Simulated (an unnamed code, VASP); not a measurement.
# SnTeSe: VASP beside the unnamed code

One calculation is typed for both programs; each brings its own data sets. How far apart do they land? The cell is taken from a series of runs on this material, whose earlier steps may have relaxed, scaled, displaced or heated it; both programs get it as it stands.

Method: plane waves, with VASP 6.6.1 beside it; PBE, in the unnamed code.

**1. The starting structure**

The cell holds 3 atoms: 1 Sn, 1 Se and 1 Te. Cell: a = 3.993 Å, b = 4.143 Å, c = 30.000 Å, α = 90.0°, β = 90.0°, γ = 118.8°. Vacuum lies along c.

As a file:

```xyz
3
Lattice="3.9926 0.0000 0.0000 -1.9963 3.6306 0.0000 0.0000 0.0000 30.0000" Properties=species:S:1:pos:R:3
Sn    1.9963    3.6063   10.0522
Se    0.0000    2.4220   11.5886
Te    1.9963    1.2328    8.2592
```

**2. VASP: zone-centre phonons, PBE**

Second derivatives magnify differences that forces hide, and they need a tight electronic threshold.

Lines of VASP's logs that name or quote its potential files are left out.

Contents of INCAR:

```
SYSTEM = SnTeSe
PREC = Accurate
ENCUT = 500
EDIFF = 1E-08
NELM = 120
ISMEAR = 1
SIGMA = 0.2
LREAL = .FALSE.
ALGO = Normal
GGA = PE
NBANDS = 19
LORBIT = 11
LWAVE = .FALSE.
LCHARG = .FALSE.
ISIF = 2
IBRION = 8
LASPH = .TRUE.
GGA_COMPAT = .FALSE.
NELMDL = -8
KPAR = 2
```

Contents of POSCAR:

```
SnTeSe
1.0
    3.9926122787      0.0000000000      0.0000000000
   -1.9963061393      3.6305888438      0.0000000000
    0.0000000000      0.0000000000     30.0000000000
Sn Se Te
1 1 1
Direct
    0.9966582674      0.9933165347      0.3350741946
    0.3335586390      0.6671172778      0.3862865004
    0.6697830938      0.3395661874      0.2753059715
```

Contents of KPOINTS:

```
Automatic mesh
0
Gamma
12 12 1
0 0 0
```

Potentials, in the order of the species: Sn_d, Se and Te (PBE family, release 64).

Started as:

```console
$ mpirun -np 2 vasp_std
```

Numbers of over 12 decimals in the logs are rounded to 6 here.

The log of the run:

```text
[banner, memory and clock lines left out]
running    2 mpi-ranks, on    1 nodes
 distrk:  each k-point on    1 cores,    2 groups
 distr:  one band on    1 cores,    1 groups

 POSCAR found type information on POSCAR SnSeTe
 POSCAR found :  3 types and       3 ions
 LDA part: xc-table for (Slater+PW92), standard interpolation
 POSCAR, INCAR and KPOINTS ok, starting setup
 FFT: planning ... GRIDC
 FFT: planning ... GRID_SOFT
 FFT: planning ... GRID
 WAVECAR not read
 entering main loop
       N       E                     dE             d eps       ncg     rms          rms(c)
DAV:   1     0.163193115833E+03    0.16319E+03   -0.98516E+03  1978   0.959E+02
DAV:   2     0.726247545121E+01   -0.15593E+03   -0.15288E+03  2190   0.208E+02
DAV:   3    -0.106132081705E+02   -0.17876E+02   -0.17776E+02  2108   0.797E+01
DAV:   4    -0.111694400768E+02   -0.55623E+00   -0.55537E+00  2320   0.170E+01
DAV:   5    -0.111803436624E+02   -0.10904E-01   -0.10903E-01  2468   0.221E+00
DAV:   6    -0.111804621078E+02   -0.11845E-03   -0.11844E-03  2373   0.206E-01
DAV:   7    -0.111804667348E+02   -0.46270E-05   -0.46272E-05  2496   0.364E-02
DAV:   8    -0.111804668124E+02   -0.77592E-07   -0.77239E-07  2405   0.467E-03    0.542E+00
DAV:   9    -0.109812311163E+02    0.19924E+00   -0.67588E-01  2059   0.641E+00    0.332E+00
DAV:  10    -0.109785876281E+02    0.26435E-02   -0.29074E-01  1774   0.312E+00    0.886E-01
DAV:  11    -0.109735152275E+02    0.50724E-02   -0.54222E-02  2071   0.133E+00    0.313E-01
DAV:  12    -0.109728079858E+02    0.70724E-03   -0.43320E-03  2073   0.515E-01    0.211E-01
DAV:  13    -0.109728855600E+02   -0.77574E-04   -0.15916E-03  1995   0.188E-01    0.750E-02
DAV:  14    -0.109728749342E+02    0.10626E-04   -0.45165E-04  2159   0.106E-01    0.290E-02
[...]
DAV:  24    -0.109730546311E+02   -0.19694E-05   -0.38137E-08  1652   0.555E-04    0.149E-04
DAV:  25    -0.109730549960E+02   -0.36496E-06   -0.33643E-09  1877   0.222E-04    0.118E-04
DAV:  26    -0.109730554395E+02   -0.44348E-06   -0.19756E-09  1635   0.176E-04    0.701E-05
DAV:  27    -0.109730556653E+02   -0.22576E-06   -0.10502E-10  1636   0.103E-04    0.484E-05
DAV:  28    -0.109730557576E+02   -0.92359E-07    0.77829E-10  1700   0.664E-05    0.245E-05
DAV:  29    -0.109730558001E+02   -0.42479E-07    0.10628E-09  1632   0.447E-05    0.619E-06
DAV:  30    -0.109730558150E+02   -0.14888E-07    0.12676E-09  1691   0.261E-05    0.881E-06
DAV:  31    -0.109730558202E+02   -0.52582E-08    0.13108E-09  1520   0.145E-05
   1 F= -.10973056E+02 E0= -.10973666E+02  d E =0.183018E-02
 Linear response reoptimize wavefunctions to high precision
DAV:   1    -0.109730558232E+02   -0.29113E-08    0.13194E-09  1701   0.100E-05
DAV:   2    -0.109730558232E+02   -0.10914E-10    0.13304E-09  1227   0.414E-06
DAV:   3    -0.109730558231E+02    0.81855E-10    0.13214E-09  1120   0.244E-06
 Linear response DOF=           9
 Linear response progress:
  Degree of freedom:   1/  9
       N       E                     dE             d eps       ncg     rms          rms(c)
RMM:   1    -0.210157635258E+00   -0.21016E+00    0.58958E-01  3326   0.124E+01
RMM:   2    -0.215513863905E+00   -0.53562E-02   -0.14605E-02  5091   0.861E-01    0.773E-02
RMM:   3    -0.215409942066E+00    0.10392E-03   -0.12553E-03  5569   0.243E-01    0.405E-02
RMM:   4    -0.215186789879E+00    0.22315E-03   -0.12364E-04  5745   0.777E-02    0.200E-02
RMM:   5    -0.215065380206E+00    0.12141E-03   -0.21205E-05  5515   0.328E-02    0.523E-03
RMM:   6    -0.215066406758E+00   -0.10266E-05   -0.28908E-06  6257   0.126E-02    0.263E-03
RMM:   7    -0.215076647948E+00   -0.10241E-04   -0.17786E-07  6051   0.489E-03    0.380E-04
RMM:   8    -0.215075428467E+00    0.12195E-05    0.16238E-07  6302   0.195E-03    0.257E-04
RMM:   9    -0.215076915060E+00   -0.14866E-05    0.61023E-08  6060   0.867E-04    0.209E-05
RMM:  10    -0.215077109659E+00   -0.19460E-06    0.11514E-07  6567   0.400E-04    0.138E-05
RMM:  11    -0.215077114194E+00   -0.45354E-08    0.69325E-08  6320   0.191E-04    0.163E-05
 first order change of Fermi-energy   0.24506E-03
[...]
RMM:  10    -0.236311174970E+00   -0.23249E-05    0.45686E-07  3582   0.939E-04    0.198E-04
RMM:  11    -0.236314681977E+00   -0.35070E-05   -0.12976E-08  3378   0.690E-04    0.108E-04
RMM:  12    -0.236314570662E+00    0.11132E-06    0.63067E-08  3596   0.309E-04    0.109E-04
RMM:  13    -0.236313777439E+00    0.79322E-06    0.17993E-08  3315   0.373E-04    0.238E-05
RMM:  14    -0.236313785383E+00   -0.79432E-08    0.11906E-08  3535   0.119E-04    0.161E-05
 first order change of Fermi-energy   0.10898E+01
 force on displaced ion       1 direction 3 :   0.000   0.292 -10.299
 Linear response progress:
  Degree of freedom:   4/  9
       N       E                     dE             d eps       ncg     rms          rms(c)
RMM:   1    -0.802667565231E-01   -0.80267E-01    0.84026E-02  6417   0.136E+00
RMM:   2    -0.796121730710E-01    0.65458E-03   -0.25944E-03  4763   0.262E-01    0.857E-02
RMM:   3    -0.798062328642E-01   -0.19406E-03   -0.18498E-04  5330   0.766E-02    0.449E-02
RMM:   4    -0.800816773395E-01   -0.27544E-03   -0.58220E-05  5449   0.433E-02    0.715E-03
RMM:   5    -0.800997688912E-01   -0.18092E-04   -0.43924E-06  5846   0.127E-02    0.342E-03
[...]
first order change of Fermi-energy   0.74558E-01
 force on displaced ion       2 direction 2 :  -0.000  -1.706   0.421
 Linear response progress:
  Degree of freedom:   6/  9
       N       E                     dE             d eps       ncg     rms          rms(c)
RMM:   1    -0.110430472635E+00   -0.11043E+00    0.82559E-02  3724   0.139E+00
RMM:   2    -0.108981596709E+00    0.14489E-02   -0.24145E-03  2938   0.236E-01    0.770E-02
RMM:   3    -0.108773089219E+00    0.20851E-03   -0.22201E-04  3175   0.785E-02    0.399E-02
RMM:   4    -0.108735604937E+00    0.37484E-04   -0.53843E-05  3134   0.369E-02    0.242E-02
RMM:   5    -0.108718551925E+00    0.17053E-04   -0.27899E-05  3164   0.282E-02    0.820E-03
RMM:   6    -0.108715279912E+00    0.32720E-05   -0.24195E-06  3328   0.936E-03    0.359E-03
RMM:   7    -0.108714048706E+00    0.12312E-05   -0.43134E-07  3166   0.362E-03    0.827E-04
RMM:   8    -0.108715717775E+00   -0.16691E-05   -0.29335E-08  3089   0.134E-03    0.374E-04
RMM:   9    -0.108717095111E+00   -0.13773E-05   -0.40969E-08  3303   0.813E-04    0.180E-04
RMM:  10    -0.108718048860E+00   -0.95375E-06   -0.69017E-08  3316   0.474E-04    0.852E-05
RMM:  11    -0.108719600661E+00   -0.15518E-05   -0.17102E-07  3160   0.485E-04    0.700E-05
RMM:  12    -0.108720295401E+00   -0.69474E-06   -0.10216E-07  3352   0.277E-04    0.379E-05
RMM:  13    -0.108720378909E+00   -0.83508E-07   -0.14567E-07  3380   0.117E-04    0.241E-05
RMM:  14    -0.108720346150E+00    0.32759E-07   -0.59537E-08  3285   0.907E-05    0.107E-05
RMM:  15    -0.108720360004E+00   -0.13854E-07    0.35347E-08  3407   0.416E-05    0.619E-06
RMM:  16    -0.108720385461E+00   -0.25457E-07    0.13250E-08  3354   0.421E-05    0.431E-06
RMM:  17    -0.108720382694E+00    0.27672E-08    0.29946E-08  3158   0.186E-05    0.175E-06
 first order change of Fermi-energy  -0.23851E+00
 force on displaced ion       2 direction 3 :   0.000   0.422  -6.688
 Linear response progress:
  Degree of freedom:   7/  9
       N       E                     dE             d eps       ncg     rms          rms(c)
RMM:   1    -0.438097327761E-01   -0.43810E-01    0.31691E-02  6334   0.872E-01
RMM:   2    -0.436149192111E-01    0.19481E-03   -0.19948E-03  5022   0.230E-01    0.620E-02
RMM:   3    -0.437304578899E-01   -0.11554E-03   -0.14017E-04  5452   0.680E-02    0.411E-02
RMM:   4    -0.438578091786E-01   -0.12735E-03   -0.21862E-05  5559   0.284E-02    0.125E-02
RMM:   5    -0.439076688456E-01   -0.49860E-04   -0.22621E-06  5928   0.103E-02    0.301E-03
RMM:   6    -0.439083518995E-01   -0.68305E-06   -0.21825E-07  5637   0.358E-03    0.516E-04
RMM:   7    -0.439102747054E-01   -0.19228E-05   -0.37295E-08  5873   0.993E-04    0.232E-04
RMM:   8    -0.439109768521E-01   -0.70215E-06    0.57439E-08  5578   0.375E-04    0.391E-05
RMM:   9    -0.439109708150E-01    0.60371E-08    0.16682E-07  6248   0.121E-04    0.186E-05
RMM:  10    -0.439109403193E-01    0.30496E-07   -0.74288E-08  5668   0.471E-05    0.681E-06
RMM:  11    -0.439109684628E-01   -0.28143E-07   -0.35790E-08  6434   0.139E-05    0.358E-06
RMM:  12    -0.439109871808E-01   -0.18718E-07    0.15306E-08  5291   0.598E-06    0.500E-07
RMM:  13    -0.439109876928E-01   -0.51203E-09    0.13864E-08  4893   0.216E-06    0.364E-07
 first order change of Fermi-energy   0.11266E-03
 force on displaced ion       3 direction 1 :  -1.720   0.002  -0.002
 Linear response progress:
  Degree of freedom:   8/  9
       N       E                     dE             d eps       ncg     rms          rms(c)
RMM:   1    -0.447564952255E-01   -0.44756E-01    0.36070E-02  3680   0.895E-01
RMM:   2    -0.445787421413E-01    0.17775E-03   -0.21262E-03  2938   0.229E-01    0.651E-02
RMM:   3    -0.446814075052E-01   -0.10267E-03   -0.14490E-04  3246   0.685E-02    0.434E-02
RMM:   4    -0.448039520763E-01   -0.12254E-03   -0.24739E-05  3214   0.292E-02    0.129E-02
RMM:   5    -0.448546293224E-01   -0.50677E-04   -0.33506E-06  3347   0.113E-02    0.330E-03
RMM:   6    -0.448525336738E-01    0.20956E-05   -0.29487E-07  3203   0.338E-03    0.190E-03
RMM:   7    -0.448538529741E-01   -0.13193E-05   -0.71796E-08  3239   0.196E-03    0.404E-04
RMM:   8    -0.448553249100E-01   -0.14719E-05   -0.64605E-09  3382   0.580E-04    0.174E-04
RMM:   9    -0.448559811429E-01   -0.65623E-06    0.94522E-09  3263   0.274E-04    0.386E-05
RMM:  10    -0.448559813917E-01   -0.24881E-09    0.31139E-08  3518   0.977E-05    0.219E-05
 first order change of Fermi-energy   0.26124E+00
 force on displaced ion       3 direction 2 :  -0.000  -2.211  -0.285
 Linear response progress:
  Degree of freedom:   9/  9
       N       E                     dE             d eps       ncg     rms          rms(c)
RMM:   1    -0.741732296326E-01   -0.74173E-01    0.45385E-02  3703   0.976E-01
RMM:   2    -0.736558931394E-01    0.51734E-03   -0.20291E-03  3062   0.218E-01    0.884E-02
RMM:   3    -0.734740897105E-01    0.18180E-03   -0.22468E-04  3196   0.761E-02    0.557E-02
RMM:   4    -0.734881697862E-01   -0.14080E-04   -0.45349E-05  3044   0.319E-02    0.332E-02
RMM:   5    -0.734699070857E-01    0.18263E-04   -0.15451E-05  3155   0.212E-02    0.102E-02
RMM:   6    -0.734693186124E-01    0.58847E-06   -0.12435E-06  3162   0.711E-03    0.689E-03
RMM:   7    -0.734692584346E-01    0.60178E-07   -0.45463E-07  3129   0.400E-03    0.171E-03
RMM:   8    -0.734701680577E-01   -0.90962E-06   -0.30872E-08  3180   0.133E-03    0.604E-04
RMM:   9    -0.734725340477E-01   -0.23660E-05   -0.52137E-08  3280   0.921E-04    0.389E-04
RMM:  10    -0.734735434771E-01   -0.10094E-05    0.17776E-08  3443   0.396E-04    0.250E-04
RMM:  11    -0.734752822354E-01   -0.17388E-05   -0.16015E-07  3338   0.529E-04    0.110E-04
RMM:  12    -0.734753529789E-01   -0.70743E-07    0.86989E-09  3377   0.156E-04    0.491E-05
RMM:  13    -0.734756611773E-01   -0.30820E-06   -0.11895E-07  3401   0.223E-04    0.286E-05
RMM:  14    -0.734756710221E-01   -0.98447E-08    0.17246E-07  3349   0.746E-05    0.269E-05
RMM:  15    -0.734756672364E-01    0.37856E-08   -0.12155E-07  3288   0.942E-05    0.165E-05
RMM:  16    -0.734756844614E-01   -0.17225E-07    0.12687E-07  3250   0.279E-05    0.102E-05
RMM:  17    -0.734757146914E-01   -0.30230E-07   -0.26204E-08  3266   0.376E-05    0.311E-06
RMM:  18    -0.734757237780E-01   -0.90866E-08    0.50571E-08  3300   0.149E-05    0.203E-06
 first order change of Fermi-energy  -0.85132E+00
 force on displaced ion       3 direction 3 :  -0.000  -0.286  -5.357
 Linear response finished
```

From OUTCAR (step 2):

```text
ion  position               nearest neighbor table
   1  0.997  0.993  0.335-   2 2.78   2 2.78   2 2.89   3 2.96   3 2.96   3 2.97
   2  0.334  0.667  0.386-   1 2.78   1 2.78   1 2.89
   3  0.670  0.340  0.275-   1 2.96   1 2.96   1 2.97

  LATTYP: Found a base centered orthorhombic cell.
 ALAT       =     3.9926122787
 B/A-ratio  =     1.8186533479
 C/A-ratio  =     7.5138776084

 Subroutine GETGRP returns: Found  2 space group operations
 (whereof  2 operations were pure point group operations)

The static configuration has the point symmetry C_1h.

 Found     43 irreducible k-points:

   k-points           NKPTS =     43   k-points in BZ     NKDIM =     43   number of bands    NBANDS=     19

   dimension x,y,z NGX =    30 NGY =   30 NGZ =  224
   dimension x,y,z NGXF=    60 NGYF=   60 NGZF=  448

   ENCUT  =  500.0 eV  36.75 Ry    6.06 a.u.   7.28  7.55 54.70*2*pi/ulx,y,z

   NELECT =      26.0000    total number of electrons

 k-points in reciprocal lattice and weights: Automatic mesh
   0.00000000  0.00000000  0.00000000       0.007
   0.08333333 -0.00000000  0.00000000       0.028
   0.16666667 -0.00000000  0.00000000       0.028
   0.25000000  0.00000000  0.00000000       0.028
   0.33333333  0.00000000  0.00000000       0.028
   0.41666667  0.00000000  0.00000000       0.028
   0.50000000  0.00000000  0.00000000       0.014
   0.00000000  0.08333333  0.00000000       0.014
   0.08333333  0.08333333  0.00000000       0.028
[...]
0.16666667  0.41666667  0.00000000       0.014
   0.00000000  0.50000000  0.00000000       0.007

 average (electrostatic) potential at core
       1-110.4831       2 -61.2134       3 -97.1387

  Total       -0.7326345     -1.6291623      0.0229740     -0.0000000     -0.0017824     -0.0000000
  in kB       -2.6992461     -6.0023244      0.0846432     -0.0000000     -0.0065671     -0.0000000
  external PRESSURE =      -2.8723091 kB  Pullay stress =       0.0000000 kB

  energy-cutoff  :      500.00
  volume of cell :      434.87
      direct lattice vectors                 reciprocal lattice vectors
     3.992612279  0.000000000  0.000000000     0.250462587  0.137718707  0.000000000
    -1.996306139  3.630588844  0.000000000     0.000000000  0.275437413  0.000000000
     0.000000000  0.000000000 30.000000000     0.000000000  0.000000000  0.033333333

 POSITION                                       TOTAL-FORCE (eV/Angst)
 -----------------------------------------------------------------------------------
      1.99631      3.60632     10.05223        -0.000000     -0.000076     -0.007105
      0.00000      2.42203     11.58860        -0.000000     -0.000389      0.014310
      1.99631      1.23283      8.25918         0.000000      0.000464     -0.007205
 -----------------------------------------------------------------------------------
    total drift:                               -0.000000     -0.000640     -0.000502

 Eigenvectors and eigenvalues of the dynamical matrix
 ----------------------------------------------------

   1 f  =    6.060954 THz    38.082100 2PiTHz  202.171677 cm-1    25.066082 meV
             X         Y         Z           dx          dy          dz
      1.996306  3.606324 10.052226     0.000000    0.040528   -0.731045
      0.000000  2.422029 11.588595    -0.000000   -0.066615    0.649946
      1.996306  1.232825  8.259179     0.000000    0.013556    0.192040

   2 f  =    3.965365 THz    24.915122 2PiTHz  132.270332 cm-1    16.399424 meV
             X         Y         Z           dx          dy          dz
      1.996306  3.606324 10.052226     0.000000    0.100592    0.314380
      0.000000  2.422029 11.588595    -0.000000   -0.024014    0.567959
      1.996306  1.232825  8.259179    -0.000000   -0.078793   -0.749456

   3 f  =    3.545852 THz    22.279247 2PiTHz  118.276899 cm-1    14.664460 meV
             X         Y         Z           dx          dy          dz
      1.996306  3.606324 10.052226     0.737914    0.000000   -0.000000
      0.000000  2.422029 11.588595    -0.641400   -0.000000   -0.000000
      1.996306  1.232825  8.259179    -0.209976   -0.000000    0.000000

   4 f  =    3.056056 THz    19.201764 2PiTHz  101.939046 cm-1    12.638825 meV
             X         Y         Z           dx          dy          dz
      1.996306  3.606324 10.052226    -0.000000    0.785474    0.001876
      0.000000  2.422029 11.588595     0.000000   -0.441358   -0.107747
      1.996306  1.232825  8.259179     0.000000   -0.412178    0.082036

   5 f  =    2.427539 THz    15.252678 2PiTHz   80.973989 cm-1    10.039491 meV
             X         Y         Z           dx          dy          dz
      1.996306  3.606324 10.052226     0.000000    0.072598   -0.053982
      0.000000  2.422029 11.588595     0.000000    0.747190    0.012678
      1.996306  1.232825  8.259179    -0.000000   -0.656971    0.041836

   6 f  =    2.201113 THz    13.830003 2PiTHz   73.421240 cm-1     9.103070 meV
             X         Y         Z           dx          dy          dz
      1.996306  3.606324 10.052226    -0.297429    0.000000   -0.000000
      0.000000  2.422029 11.588595    -0.588343    0.000000    0.000000
      1.996306  1.232825  8.259179     0.751923   -0.000000    0.000000

   7 f/i=    0.004008 THz     0.025180 2PiTHz    0.133678 cm-1     0.016574 meV
             X         Y         Z           dx          dy          dz
      1.996306  3.606324 10.052226     0.000000   -0.602518   -0.055075
      0.000000  2.422029 11.588595     0.000000   -0.489777   -0.044819
      1.996306  1.232825  8.259179     0.000000   -0.623566   -0.056687

   8 f/i=    0.006904 THz     0.043378 2PiTHz    0.230287 cm-1     0.028552 meV
             X         Y         Z           dx          dy          dz
      1.996306  3.606324 10.052226     0.605821    0.000000   -0.000000
      0.000000  2.422029 11.588595     0.492402    0.000000   -0.000000
      1.996306  1.232825  8.259179     0.624917    0.000000   -0.000000

   9 f/i=    0.007228 THz     0.045417 2PiTHz    0.241110 cm-1     0.029894 meV
             X         Y         Z           dx          dy          dz
      1.996306  3.606324 10.052226    -0.000000    0.054498   -0.600656
      0.000000  2.422029 11.588595    -0.000000    0.044884   -0.491135
      1.996306  1.232825  8.259179    -0.000000    0.057192   -0.624294

 ELASTIC MODULI CONTR FROM IONIC RELAXATION (kBar)
 Direction    XX          YY          ZZ          XY          YZ          ZX
 --------------------------------------------------------------------------------
 XX         -52.4161    -24.1777    -72.8218     -0.0000      9.8425      0.0000
 YY         -24.1777    -28.0729    -54.0938     -0.0000      1.5164      0.0000
 ZZ         -72.8218    -54.0938   -137.7077     -0.0000     -0.5876     -0.0000
 XY          -0.0000     -0.0000     -0.0000     -0.4381      0.0000     -4.3902
 YZ           9.8425      1.5164     -0.5876      0.0000    -25.4648     -0.0000
 ZX           0.0000      0.0000     -0.0000     -4.3902     -0.0000    -57.4503
 --------------------------------------------------------------------------------
```

[end of part 1 of 2]

[Lines on the potential files, build, host, timing and source positions are cut from VASP's logs without a mark.]

[Logs are printed without paths, hosts, clocks, repeated set-up lines and the standing remarks that a program may print on its own settings, such as how far it seeks lower states.]

[Hosts, paths, dates, database ids (printed as entryN), source tags and the programs' standing remarks are cut or masked in the printed files.]

[VASP runs that did not converge can be left out without a line of their own.]
